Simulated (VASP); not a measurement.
Consider the following.

```
CELL_PARAMETERS angstrom
      3.58020     0.00000     0.00000
      0.00000     3.58020     0.00000
      0.00000     0.00000     3.58020
ATOMIC_POSITIONS crystal
  Si 0.03352 0.01397 0.00000
  Ni 0.00000 0.50000 0.50000
  Ni 0.50000 0.00000 0.50000
  Ni 0.50000 0.50000 0.00000
```

Computed with PBE GGA, VASP's PBE PAW potentials (set 64) (plane waves; VASP). Numerical set-up: 400 eV cut-off, 7×7×7 Γ-centred mesh, first-order Methfessel-Paxton smearing of 0.10 eV, potentials Si Ni.

Question: The ions are relaxed. Which structure does the run end with?

Answer: 
```
CELL_PARAMETERS angstrom
      3.58020     0.00000     0.00000
      0.00000     3.58020     0.00000
      0.00000     0.00000     3.58020
ATOMIC_POSITIONS crystal
  Si 0.00833 0.00331 0.00000
  Ni 0.00830 0.50323 0.50000
  Ni 0.50832 0.00360 0.50000
  Ni 0.50857 0.50382 0.00000
```
Space group Pm-3m (221), at a tolerance of 0.03 Å.

Question: How much energy does the relaxation gain?

Answer: The energy (σ→0) changes by -7.4 meV/atom, in 5 ionic steps.

```csv
step,E(σ→0) (eV),max force (eV/Å),pressure (GPa),volume (Å³)
1,-23.5550,0.470,-11.24,45.89
2,-23.5683,0.331,-11.54,45.89
3,-23.5761,0.317,-11.81,45.89
4,-23.5831,0.134,-11.95,45.89
5,-23.5845,0.010,-11.95,45.89
```

The compound is Ni3Si in the L1_2 structure. In the starting cell atoms are displaced from their ideal sites. This run relaxes the ions in a fixed cell. Symmetry was kept, so distortions that lower it aren't found. The run is not spin-polarised, so no magnetic state was tried.
